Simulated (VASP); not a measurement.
Level of theory: vdW-DF2, VASP's PBE PAW potentials (set 64) (plane waves; VASP).

A VASP calculation is set up with these files.

INCAR:
```
# general
SYSTEM   = ZrSe2
PREC     = Accurate
ENCUT    = 520
LREAL    = .FALSE.
LASPH    = .TRUE.

# electronic loop
EDIFF    = 1E-6
NELM     = 100
ALGO     = Normal
LMAXMIX  = 4

# smearing
ISMEAR   = 0
SIGMA    = 0.05

# functional
GGA      = ML
LUSE_VDW = .TRUE.
AGGAC    = 0.0
ZAB_VDW  = -1.8867

# ions
IBRION   = 2
NSW      = 60
ISIF     = 3
EDIFFG   = -0.02

# output
LWAVE    = .FALSE.
LCHARG   = .FALSE.
```

### POSCAR
```
ZrSe2
1
    1.8755562595    -3.2485589582     0.0000000000
    1.8755562595     3.2485589582    -0.0000000000
   -0.0000000000     0.0000000000     6.1595067171
Zr Se
1 2
Direct
  0.0000000000   1.0000000000   1.0000000000
  0.3333330000   0.6666670000   0.2558553769
  0.6666670000   0.3333330000   0.7441446231
```

### KPOINTS
```
Automatic mesh
0
Gamma
6 6 4
0 0 0
```

POTCAR, in this order: Zr_sv Se (PBE.64 set). Program: vasp_std.

The resulting files:

File OUTCAR:
```
 ion  position               nearest neighbor table
   1  0.000  0.000  0.000-   2 2.68   3 2.68   3 2.68   2 2.68   3 2.68   2 2.68
   2  0.333  0.667  0.256-   1 2.68   1 2.68   1 2.68
   3  0.667  0.333  0.744-   1 2.68   1 2.68   1 2.68
  LATTYP: Found a hexagonal cell.
 ALAT       =     3.7511127132
 C/A-ratio  =     1.6420478903
 Subroutine PRICEL returns:
 Original cell was already a primitive cell.
 Subroutine GETGRP returns: Found 12 space group operations
The static configuration has the point symmetry D_3d.
The dynamic configuration has the point symmetry D_3d.
 Subroutine INISYM returns: Found 12 space group operations
 Subroutine IBZKPT returns following result:
 Found     24 irreducible k-points:

 Following reciprocal coordinates:
            Coordinates               Weight
  0.000000  0.000000  0.000000      1.000000
  0.166667 -0.000000  0.000000      6.000000
  0.333333 -0.000000  0.000000      6.000000
  0.500000  0.000000  0.000000      3.000000
  0.166667  0.166667  0.000000      6.000000
  0.333333  0.166667  0.000000     12.000000
  0.333333  0.333333  0.000000      2.000000
  0.000000  0.000000  0.250000      2.000000
  0.166667 -0.000000  0.250000      6.000000
 -0.000000  0.166667  0.250000      6.000000
  0.333333 -0.000000  0.250000      6.000000
 -0.000000  0.333333  0.250000      6.000000
  0.500000  0.000000  0.250000      6.000000
  0.166667  0.166667  0.250000     12.000000
  0.333333  0.166667  0.250000     12.000000
 -0.166667  0.500000  0.250000     12.000000
  0.333333  0.333333  0.250000      4.000000
  0.000000  0.000000  0.500000      1.000000
  0.166667 -0.000000  0.500000      6.000000
  0.333333 -0.000000  0.500000      6.000000
  0.500000  0.000000  0.500000      3.000000
  0.166667  0.166667  0.500000      6.000000
  0.333333  0.166667  0.500000     12.000000
  0.333333  0.333333  0.500000      2.000000
   k-points           NKPTS =     24   k-points in BZ     NKDIM =     24   number of bands    NBANDS=     16
   number of dos      NEDOS =    301   number of ions     NIONS =      3
   total plane-waves  NPLWV =  37632
   dimension x,y,z NGX =    28 NGY =   28 NGZ =   48
   dimension x,y,z NGXF=    56 NGYF=   56 NGZF=   96
   ions per type =               1   2
   PREC   = accura    normal or accurate (medium, high low for compatibility)
   ISTART =      0    job   : 0-new  1-cont  2-samecut
   ICHARG =      2    charge: 1-file 2-atom 10-const
   ISPIN  =      1    spin polarized calculation?
   LNONCOLLINEAR =      F non collinear calculations
   LSORBIT =      F    spin-orbit coupling
   INIWAV =      1    electr: 0-lowe 1-rand  2-diag
   ENCUT  =  520.0 eV  38.22 Ry    6.18 a.u.   6.97  6.97 11.45*2*pi/ulx,y,z
   NELM   =    100;   NELMIN=  2; NELMDL= -5     # of ELM steps
   EDIFF  = 0.1E-05   stopping-criterion for ELM
   LREAL  =      F    real-space projection
   NLSPLINE    = F    spline interpolate recip. space projectors
   LMAXMIX     =    4 max onsite mixed and CHGCAR
   VOSKOWN=      0    Vosko Wilk Nusair interpolation
   EDIFFG = -.2E-01   stopping-criterion for IOM
   NSW    =     60    number of steps for IOM
   NBLOCK =      1;   KBLOCK =     60    inner block; outer block
   IBRION =      2    ionic relax: 0-MD 1-quasi-New 2-CG
   NFREE  =      1    steps in history (QN), initial steepest desc. (CG)
   ISIF   =      3    stress and relaxation
   ISYM   =      2    0-nonsym 1-usesym 2-fastsym
   TEIN   =    0.0    initial temperature
   TEBEG  =    0.0;   TEEND  =   0.0 temperature during run
   SMASS  =  -3.00    Nose mass-parameter (am)
   PSTRESS=    0.0 pullay stress
   NELECT =      24.0000    total number of electrons
   EFERMI =   0.00;   METHOD = LEGACY
...
```

File OSZICAR:
```
...
DAV:   4    -0.125453388637E+02   -0.73716E-05   -0.20423E-05  1352   0.272E-02    0.147E-02
DAV:   5    -0.125453456451E+02   -0.67814E-05   -0.76548E-06  1176   0.144E-02    0.316E-03
DAV:   6    -0.125453467637E+02   -0.11186E-05   -0.22843E-06   808   0.959E-03    0.138E-03
DAV:   7    -0.125453466352E+02    0.12848E-06   -0.18761E-07   400   0.319E-03
   4 F= -.12545347E+02 E0= -.12545347E+02  d E =-.199968E+00
       N       E                     dE             d eps       ncg     rms          rms(c)
DAV:   1    -0.125698957113E+02   -0.24549E-01   -0.96040E-01   768   0.811E+00    0.711E-01
DAV:   2    -0.125609455309E+02    0.89502E-02   -0.50370E-02   984   0.151E+00    0.362E-01
DAV:   3    -0.125579945680E+02    0.29510E-02   -0.87519E-03   912   0.742E-01    0.182E-01
DAV:   4    -0.125576843618E+02    0.31021E-03   -0.17653E-03  1232   0.256E-01    0.116E-01
DAV:   5    -0.125576997946E+02   -0.15433E-04   -0.15413E-04  1160   0.841E-02    0.482E-02
DAV:   6    -0.125577025449E+02   -0.27503E-05   -0.71546E-05  1224   0.587E-02    0.952E-03
DAV:   7    -0.125577035161E+02   -0.97127E-06   -0.36415E-06   848   0.145E-02
   5 F= -.12557704E+02 E0= -.12557704E+02  d E =-.123569E-01
       N       E                     dE             d eps       ncg     rms          rms(c)
DAV:   1    -0.125781704507E+02   -0.20468E-01   -0.12723E+00   768   0.934E+00    0.815E-01
DAV:   2    -0.125665121760E+02    0.11658E-01   -0.65636E-02   984   0.173E+00    0.414E-01
DAV:   3    -0.125626418237E+02    0.38704E-02   -0.11262E-02   912   0.850E-01    0.205E-01
DAV:   4    -0.125622697787E+02    0.37205E-03   -0.21908E-03  1240   0.284E-01    0.130E-01
DAV:   5    -0.125622894981E+02   -0.19719E-04   -0.18983E-04  1128   0.947E-02    0.536E-02
DAV:   6    -0.125622938561E+02   -0.43580E-05   -0.90057E-05  1224   0.665E-02    0.106E-02
DAV:   7    -0.125622950721E+02   -0.12160E-05   -0.46190E-06   824   0.166E-02    0.459E-03
DAV:   8    -0.125622952164E+02   -0.14432E-06   -0.91553E-07   400   0.736E-03
   6 F= -.12562295E+02 E0= -.12562295E+02  d E =-.169486E-01
       N       E                     dE             d eps       ncg     rms          rms(c)
DAV:   1    -0.125685543838E+02   -0.62593E-02   -0.30634E-01   768   0.403E+00    0.386E-01
DAV:   2    -0.125654664626E+02    0.30879E-02   -0.22330E-02   824   0.108E+00    0.178E-01
DAV:   3    -0.125648101367E+02    0.65633E-03   -0.15666E-03  1088   0.250E-01    0.880E-02
DAV:   4    -0.125647073426E+02    0.10279E-03   -0.67242E-04  1144   0.150E-01    0.441E-02
DAV:   5    -0.125647224970E+02   -0.15154E-04   -0.62243E-05  1248   0.412E-02    0.213E-02
DAV:   6    -0.125647241513E+02   -0.16543E-05   -0.25606E-05  1000   0.275E-02    0.375E-03
DAV:   7    -0.125647244065E+02   -0.25516E-06   -0.43692E-06  1016   0.127E-02
   7 F= -.12564724E+02 E0= -.12564724E+02  d E =-.242919E-02
       N       E                     dE             d eps       ncg     rms          rms(c)
DAV:   1    -0.126033682569E+02   -0.38644E-01   -0.27316E+00   768   0.120E+01    0.116E+00
DAV:   2    -0.125760923741E+02    0.27276E-01   -0.20479E-01   824   0.325E+00    0.537E-01
DAV:   3    -0.125701835461E+02    0.59088E-02   -0.13486E-02  1104   0.725E-01    0.270E-01
DAV:   4    -0.125691109730E+02    0.10726E-02   -0.66802E-03  1120   0.471E-01    0.133E-01
DAV:   5    -0.125692405647E+02   -0.12959E-03   -0.52888E-04  1192   0.124E-01    0.641E-02
DAV:   6    -0.125692576709E+02   -0.17106E-04   -0.24368E-04  1072   0.823E-02    0.114E-02
DAV:   7    -0.125692588051E+02   -0.11342E-05   -0.33783E-05  1216   0.353E-02    0.772E-03
DAV:   8    -0.125692590447E+02   -0.23954E-06   -0.15180E-06   704   0.113E-02
   8 F= -.12569259E+02 E0= -.12569259E+02  d E =-.696383E-02
       N       E                     dE             d eps       ncg     rms          rms(c)
DAV:   1    -0.127014836525E+02   -0.13222E+00   -0.10706E+01   768   0.237E+01    0.235E+00
DAV:   2    -0.125964651219E+02    0.10502E+00   -0.84141E-01   824   0.653E+00    0.108E+00
DAV:   3    -0.125728238963E+02    0.23641E-01   -0.50946E-02  1128   0.139E+00    0.562E-01
DAV:   4    -0.125675451684E+02    0.52787E-02   -0.30930E-02  1096   0.100E+00    0.265E-01
DAV:   5    -0.125679892965E+02   -0.44413E-03   -0.21369E-03  1080   0.259E-01    0.132E-01
DAV:   6    -0.125680447140E+02   -0.55418E-04   -0.10300E-03  1152   0.165E-01    0.242E-02
DAV:   7    -0.125680502633E+02   -0.55494E-05   -0.11874E-04  1232   0.667E-02    0.165E-02
DAV:   8    -0.125680502914E+02   -0.28069E-07   -0.51026E-06   864   0.208E-02
   9 F= -.12568050E+02 E0= -.12568050E+02  d E =-.575508E-02
       N       E                     dE             d eps       ncg     rms          rms(c)
DAV:   1    -0.126127032126E+02   -0.44653E-01   -0.33354E+00   768   0.131E+01    0.124E+00
DAV:   2    -0.125778424865E+02    0.34861E-01   -0.23063E-01   824   0.346E+00    0.563E-01
DAV:   3    -0.125708733278E+02    0.69692E-02   -0.19612E-02  1064   0.871E-01    0.280E-01
DAV:   4    -0.125700498643E+02    0.82346E-03   -0.58999E-03  1152   0.427E-01    0.137E-01
DAV:   5    -0.125701959518E+02   -0.14609E-03   -0.12165E-03  1192   0.175E-01    0.828E-02
DAV:   6    -0.125701850906E+02    0.10861E-04   -0.29209E-04   888   0.106E-01    0.188E-02
DAV:   7    -0.125701859934E+02   -0.90282E-06   -0.47199E-05  1056   0.407E-02    0.663E-03
DAV:   8    -0.125701854045E+02    0.58894E-06   -0.16846E-06   728   0.114E-02
  10 F= -.12570185E+02 E0= -.12570185E+02  d E =-.789019E-02
       N       E                     dE             d eps       ncg     rms          rms(c)
DAV:   1    -0.125707233742E+02   -0.53738E-03   -0.40545E-02   768   0.145E+00    0.139E-01
DAV:   2    -0.125703036773E+02    0.41970E-03   -0.29133E-03   824   0.388E-01    0.635E-02
DAV:   3    -0.125702183887E+02    0.85289E-04   -0.21788E-04  1088   0.921E-02    0.316E-02
DAV:   4    -0.125702059015E+02    0.12487E-04   -0.82067E-05  1144   0.516E-02    0.155E-02
DAV:   5    -0.125702078725E+02   -0.19710E-05   -0.10896E-05  1216   0.165E-02    0.814E-03
DAV:   6    -0.125702079583E+02   -0.85790E-07   -0.31127E-06   648   0.105E-02
  11 F= -.12570208E+02 E0= -.12570208E+02  d E =-.791274E-02
       N       E                     dE             d eps       ncg     rms          rms(c)
DAV:   1    -0.125842445414E+02   -0.14037E-01   -0.47014E-01   824   0.603E+00    0.942E-01
DAV:   2    -0.125716078630E+02    0.12637E-01   -0.50394E-02   840   0.187E+00    0.317E-01
DAV:   3    -0.125690374346E+02    0.25704E-02   -0.86014E-03   984   0.572E-01    0.992E-02
DAV:   4    -0.125690142880E+02    0.23147E-04   -0.16714E-03  1344   0.266E-01    0.947E-02
DAV:   5    -0.125691171035E+02   -0.10282E-03   -0.10749E-04  1424   0.661E-02    0.396E-02
DAV:   6    -0.125691525773E+02   -0.35474E-04   -0.16236E-04  1256   0.704E-02    0.689E-03
DAV:   7    -0.125691539235E+02   -0.13462E-05   -0.49651E-06   872   0.146E-02    0.403E-03
DAV:   8    -0.125691541482E+02   -0.22468E-06   -0.25525E-07   440   0.432E-03
  12 F= -.12569154E+02 E0= -.12569154E+02  d E =0.105381E-02
       N       E                     dE             d eps       ncg     rms          rms(c)
DAV:   1    -0.125785951842E+02   -0.94413E-02   -0.25726E-01   824   0.446E+00    0.703E-01
DAV:   2    -0.125716230524E+02    0.69721E-02   -0.25708E-02   848   0.135E+00    0.235E-01
DAV:   3    -0.125702616304E+02    0.13614E-02   -0.49828E-03  1112   0.439E-01    0.739E-02
DAV:   4    -0.125702785123E+02   -0.16882E-04   -0.65207E-04  1400   0.161E-01    0.693E-02
DAV:   5    -0.125703485907E+02   -0.70078E-04   -0.90675E-05  1416   0.550E-02    0.194E-02
DAV:   6    -0.125703632474E+02   -0.14657E-04   -0.59571E-05  1208   0.443E-02    0.592E-03
DAV:   7    -0.125703625363E+02    0.71112E-06   -0.21402E-06   824   0.107E-02
  13 F= -.12570363E+02 E0= -.12570363E+02  d E =-.154578E-03
```

File OUTCAR:
```
------------------------ aborting loop because EDIFF is reached ----------------------------------------
  FORCE on cell =-STRESS in cart. coord.  units (eV):
  Direction    XX          YY          ZZ          XY          YZ          ZX
  --------------------------------------------------------------------------------------
  Total       -0.0310299     -0.0310299      0.0180436      0.0000000     -0.0000000      0.0000000
  in kB       -0.5796092     -0.5796093      0.3370379      0.0000000     -0.0000000      0.0000000
  external PRESSURE =      -0.2740602 kB  Pullay stress =       0.0000000 kB
  volume of cell :       85.77
      direct lattice vectors                 reciprocal lattice vectors
     1.962973455 -3.399970015  0.000000000     0.254715620 -0.147060120 -0.000000000
     1.962973455  3.399970015 -0.000000000     0.254715620  0.147060120  0.000000000
     0.000000000 -0.000000000  6.425923100     0.000000000  0.000000000  0.155619665
  FREE ENERGIE OF THE ION-ELECTRON SYSTEM (eV)
  ---------------------------------------------------
  free  energy   TOTEN  =       -12.5703625363 eV

  energy  without entropy=      -12.5703625363  energy(sigma->0) =      -12.57036254

 reached required accuracy - stopping structural energy minimisation
```
(Selected blocks of OUTCAR.)

### CONTCAR
```
ZrSe2
   1.00000000000000
     1.9629734554087224   -3.3999700146535488    0.0000000000000000
     1.9629734554087224    3.3999700146535488   -0.0000000000000000
     0.0000000000000000   -0.0000000000000000    6.4259230997382435
  Zr              Se
     1     2
Direct
     0.0000000000000000    0.0000000000000000    0.0000000000000000
     0.3333330000000032    0.6666669999999968    0.2467142228451966
     0.6666669999999968    0.3333330000000032    0.7532857771548035
```

Energy and stress use the plane-wave basis of the starting cell.

The compound is ZrSe2 in the 1T layered structure. This run relaxes it. Symmetry was kept, so distortions that lower it aren't found.
